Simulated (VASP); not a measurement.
Level of theory: r2SCAN meta-GGA, VASP's PBE PAW potentials (set 64) (plane waves; VASP).

VASP input:

### INCAR
```
! general
SYSTEM   =  YN
PREC     =  Accurate
ENCUT    =  520
LREAL    =  .FALSE.
LASPH    =  .TRUE.

! electronic loop
EDIFF    =  1E-6
NELM     =  100
ALGO     =  Normal
LMAXMIX  =  4
LMIXTAU  =  .TRUE.

! smearing
ISMEAR   =  0
SIGMA    =  0.05

! functional
METAGGA  =  R2SCAN

! ions
IBRION   =  2
NSW      =  60
ISIF     =  3
EDIFFG   =  -0.01

! output
LWAVE    =  .FALSE.
LCHARG   =  .FALSE.
```

File POSCAR:
```
YN
1
    0.0000000000     2.4400000000     2.4400000000
    2.4400000000     0.0000000000     2.4400000000
    2.4400000000     2.4400000000     0.0000000000
Y N
1 1
Direct
  0.0000000000   0.0000000000   0.0000000000
  0.5000000000   0.5000000000   0.5000000000
```

### KPOINTS
```
Regular mesh
0
Gamma
  8 8 8
0 0 0
```

POTCAR, in this order: Y_sv N (PBE.64 set). Program: vasp_std.

What VASP printed:

OUTCAR:
```
 ion  position               nearest neighbor table
   1  0.000  0.000  0.000-   2 2.44   2 2.44   2 2.44   2 2.44   2 2.44   2 2.44
   2  0.500  0.500  0.500-   1 2.44   1 2.44   1 2.44   1 2.44   1 2.44   1 2.44
  LATTYP: Found a face centered cubic cell.
 ALAT       =     4.8800000000
 Subroutine PRICEL returns:
 Original cell was already a primitive cell.
 Subroutine GETGRP returns: Found 48 space group operations
The static configuration has the point symmetry O_h .
The dynamic configuration has the point symmetry O_h .
 Subroutine INISYM returns: Found 48 space group operations
 Subroutine IBZKPT returns following result:
 Found     29 irreducible k-points:

 Following reciprocal coordinates:
            Coordinates               Weight
  0.000000  0.000000  0.000000      1.000000
  0.125000  0.000000  0.000000      8.000000
  0.250000  0.000000  0.000000      8.000000
  0.375000  0.000000  0.000000      8.000000
  0.500000  0.000000  0.000000      4.000000
  0.125000  0.125000  0.000000      6.000000
  0.250000  0.125000  0.000000     24.000000
  0.375000  0.125000  0.000000     24.000000
  0.500000  0.125000  0.000000     24.000000
 -0.375000  0.125000  0.000000     24.000000
 -0.250000  0.125000  0.000000     24.000000
 -0.125000  0.125000  0.000000     12.000000
  0.250000  0.250000  0.000000      6.000000
  0.375000  0.250000  0.000000     24.000000
  0.500000  0.250000  0.000000     24.000000
 -0.375000  0.250000  0.000000     24.000000
 -0.250000  0.250000  0.000000     12.000000
  0.375000  0.375000  0.000000      6.000000
  0.500000  0.375000  0.000000     24.000000
 -0.375000  0.375000  0.000000     12.000000
  0.500000  0.500000  0.000000      3.000000
  0.375000  0.250000  0.125000     24.000000
  0.500000  0.250000  0.125000     48.000000
 -0.375000  0.250000  0.125000     24.000000
...
```

**OSZICAR**
```
       N       E                     dE             d eps       ncg     rms          rms(c)
DAV:   1     0.398369161096E+02    0.39837E+02   -0.90556E+03   704   0.138E+03
DAV:   2    -0.379324593329E+02   -0.77769E+02   -0.70894E+02   844   0.266E+02
DAV:   3    -0.415195150449E+02   -0.35871E+01   -0.35549E+01   908   0.510E+01
DAV:   4    -0.416728762116E+02   -0.15336E+00   -0.15328E+00   900   0.102E+01
DAV:   5    -0.416762273740E+02   -0.33512E-02   -0.33510E-02   872   0.122E+00    0.331E+01
DAV:   6    -0.329739818563E+02    0.87022E+01   -0.11473E+01   856   0.296E+01    0.312E+01
DAV:   7    -0.334167087370E+02   -0.44273E+00   -0.89778E-01   904   0.826E+00    0.215E+01
DAV:   8    -0.331305905812E+02    0.28612E+00   -0.56269E-01   816   0.995E+00    0.279E+00
DAV:   9    -0.333228015249E+02   -0.19221E+00   -0.50147E-01   780   0.909E+00    0.262E+00
DAV:  10    -0.334453911577E+02   -0.12259E+00   -0.19510E-01   800   0.433E+00    0.730E-01
DAV:  11    -0.334413208416E+02    0.40703E-02   -0.83634E-03   908   0.773E-01    0.657E-01
DAV:  12    -0.334385181355E+02    0.28027E-02   -0.76121E-03   872   0.643E-01    0.181E-01
DAV:  13    -0.334382577656E+02    0.26037E-03   -0.89016E-03   844   0.747E-01    0.242E-01
DAV:  14    -0.334393025783E+02   -0.10448E-02   -0.19811E-03   812   0.476E-01    0.845E-02
DAV:  15    -0.334393173517E+02   -0.14773E-04   -0.95090E-05   872   0.853E-02    0.733E-02
DAV:  16    -0.334393035984E+02    0.13753E-04   -0.30775E-05   852   0.505E-02    0.106E-02
DAV:  17    -0.334393362974E+02   -0.32699E-04   -0.18808E-05   828   0.537E-02    0.215E-02
DAV:  18    -0.334393147033E+02    0.21594E-04   -0.49303E-06   896   0.214E-02    0.259E-03
DAV:  19    -0.334393190017E+02   -0.42984E-05   -0.10914E-07   384   0.361E-03    0.362E-03
DAV:  20    -0.334393160425E+02    0.29592E-05   -0.16918E-07   384   0.426E-03    0.274E-03
DAV:  21    -0.334393162540E+02   -0.21147E-06   -0.83755E-08   372   0.378E-03
   1 F= -.33439316E+02 E0= -.33439316E+02  d E =-.334393E+02
       N       E                     dE             d eps       ncg     rms          rms(c)
DAV:   1    -0.334771356511E+02   -0.37820E-01   -0.93784E-01   888   0.878E+00    0.223E+00
DAV:   2    -0.334438339309E+02    0.33302E-01   -0.94135E-02   836   0.287E+00    0.830E-01
DAV:   3    -0.334380896468E+02    0.57443E-02   -0.42171E-02  1064   0.150E+00    0.108E+00
DAV:   4    -0.334372751061E+02    0.81454E-03   -0.26587E-03  1060   0.480E-01    0.766E-01
DAV:   5    -0.334386852775E+02   -0.14102E-02   -0.41055E-03  1072   0.351E-01    0.103E-01
DAV:   6    -0.334385842761E+02    0.10100E-03   -0.59994E-05   928   0.851E-02    0.851E-02
DAV:   7    -0.334384438541E+02    0.14042E-03   -0.44672E-05   776   0.774E-02    0.569E-02
DAV:   8    -0.334382711240E+02    0.17273E-03   -0.23956E-04  1296   0.177E-01    0.247E-02
DAV:   9    -0.334383007705E+02   -0.29646E-04   -0.46703E-06   764   0.297E-02    0.774E-03
DAV:  10    -0.334383022600E+02   -0.14895E-05   -0.11002E-06   632   0.738E-03    0.511E-03
DAV:  11    -0.334383065857E+02   -0.43258E-05   -0.42874E-07   372   0.779E-03    0.272E-03
DAV:  12    -0.334382974241E+02    0.91616E-05   -0.20072E-07   376   0.517E-03    0.926E-04
DAV:  13    -0.334382986214E+02   -0.11972E-05   -0.58400E-08   380   0.245E-03    0.984E-04
DAV:  14    -0.334382983479E+02    0.27350E-06   -0.97762E-09   380   0.837E-04
   2 F= -.33438298E+02 E0= -.33438298E+02  d E =0.101791E-02
       N       E                     dE             d eps       ncg     rms          rms(c)
DAV:   1    -0.334535483221E+02   -0.15250E-01   -0.29955E-01   884   0.496E+00    0.128E+00
DAV:   2    -0.334428120452E+02    0.10736E-01   -0.28575E-02   832   0.160E+00    0.458E-01
DAV:   3    -0.334406378084E+02    0.21742E-02   -0.12546E-02  1060   0.831E-01    0.587E-01
DAV:   4    -0.334405520515E+02    0.85757E-04   -0.81528E-04  1040   0.270E-01    0.411E-01
DAV:   5    -0.334408041932E+02   -0.25214E-03   -0.14001E-03  1072   0.191E-01    0.577E-02
DAV:   6    -0.334408251768E+02   -0.20984E-04   -0.23362E-05  1044   0.478E-02    0.463E-02
DAV:   7    -0.334408258725E+02   -0.69573E-06   -0.16944E-05   840   0.457E-02    0.295E-02
DAV:   8    -0.334409092402E+02   -0.83368E-04   -0.52898E-05  1316   0.769E-02    0.161E-02
DAV:   9    -0.334408963044E+02    0.12936E-04   -0.17089E-06   656   0.176E-02    0.323E-03
DAV:  10    -0.334408973746E+02   -0.10702E-05   -0.73230E-07   520   0.566E-03    0.366E-03
DAV:  11    -0.334408987660E+02   -0.13914E-05   -0.37716E-07   356   0.814E-03    0.101E-03
DAV:  12    -0.334409015730E+02   -0.28070E-05   -0.56806E-08   348   0.282E-03    0.288E-04
DAV:  13    -0.334409012011E+02    0.37187E-06   -0.13622E-08   348   0.125E-03
   3 F= -.33440901E+02 E0= -.33440901E+02  d E =-.158495E-02
```

**OUTCAR**
```
------------------------ aborting loop because EDIFF is reached ----------------------------------------
  FORCE on cell =-STRESS in cart. coord.  units (eV):
  Direction    XX          YY          ZZ          XY          YZ          ZX
  --------------------------------------------------------------------------------------
  Total       -0.0003176     -0.0003176     -0.0003176      0.0000000     -0.0000000      0.0000000
  in kB       -0.0173408     -0.0173408     -0.0173408      0.0000000     -0.0000000      0.0000000
  external PRESSURE =      -0.0173408 kB  Pullay stress =       0.0000000 kB
  volume of cell :       29.35
      direct lattice vectors                 reciprocal lattice vectors
     0.000000000  2.448173832  2.448173832    -0.204233863  0.204233863  0.204233863
     2.448173832  0.000000000  2.448173832     0.204233863 -0.204233863  0.204233863
     2.448173832  2.448173832  0.000000000     0.204233863  0.204233863 -0.204233863
 POSITION                                       TOTAL-FORCE (eV/Angst)
 -----------------------------------------------------------------------------------
      0.00000      0.00000      0.00000        -0.000000     -0.000000     -0.000000
      2.44817      2.44817      2.44817         0.000000      0.000000      0.000000
 -----------------------------------------------------------------------------------
    total drift:                                0.000000      0.000000      0.000000
  FREE ENERGIE OF THE ION-ELECTRON SYSTEM (eV)
  ---------------------------------------------------
  free  energy   TOTEN  =       -33.4409012011 eV

  energy  without entropy=      -33.4409012011  energy(sigma->0) =      -33.44090120

 reached required accuracy - stopping structural energy minimisation
```
(Selected blocks of OUTCAR.)

**CONTCAR**
```
YN
   1.00000000000000
     0.0000000000000000    2.4481738324685676    2.4481738324685676
     2.4481738324685676    0.0000000000000000    2.4481738324685676
     2.4481738324685676    2.4481738324685676    0.0000000000000000
  Y               N
     1     1
Direct
     0.0000000000000000    0.0000000000000000    0.0000000000000000
     0.5000000000000000    0.5000000000000000    0.5000000000000000
```

The compound is YN in the rock salt structure. This run relaxes it. Symmetry was kept, so distortions that lower it aren't found.
